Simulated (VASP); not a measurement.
Harmonic phonons of Mg2Sn (antifluorite) from finite displacements in a 2×2×2 supercell. Mesh and cut-off are the supercell's.

```
Mg2Sn
1.0
    0.00000     3.32531     3.32531
    3.32531     0.00000     3.32531
    3.32531     3.32531     0.00000
Mg Sn
2 1
Direct
  0.25000   0.25000   0.25000
  0.75000   0.75000   0.75000
  0.00000   0.00000   0.00000
```

These are LDA (Ceperley-Alder, Perdew-Zunger), VASP's LDA PAW potentials (set 64) (plane waves; VASP) values and carry that method's errors. Settings: 400 eV cut-off, 3×3×3 Γ-centred mesh, first-order Methfessel-Paxton smearing of 0.10 eV, potentials Mg Sn_d.

The supercell is small, so branches between its commensurate points are interpolated roughly.

### Question
Give the frequencies (cm⁻¹; imaginary ones negative) at the high-symmetry points.

### Answer

```csv
branch,Γ,X,U,L,W
1,0,60,61,51,75
2,0,60,88,51,92
3,0,127,106,119,92
4,199,161,157,201,150
5,199,162,165,201,174
6,199,162,193,205,206
7,221,233,233,214,206
8,221,233,236,214,263
9,221,295,280,256,268
```
The highest frequency is 295 cm⁻¹. No branch is imaginary beyond numerical noise (20 cm⁻¹), so no instability shows on this path; only the points that fit the supercell are exact.

The compound is Mg2Sn in the antifluorite structure. It was relaxed first.
